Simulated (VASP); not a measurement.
Computed with PBEsol GGA, VASP's PBE PAW potentials (set 64) (plane waves; VASP).

Gaps are without spin-orbit coupling.

### Question
Order these relaxed crystals by band gap, smallest first: MgF2, P4_2/mnm (136); CsBr, Pm-3m (221); ZrO2, Fm-3m (225); BaF2, Fm-3m (225).

### Answer
ZrO2, Fm-3m (225) (3.32 eV), CsBr, Pm-3m (221) (4.42 eV), BaF2, Fm-3m (225) (6.67 eV), MgF2, P4_2/mnm (136) (6.92 eV)
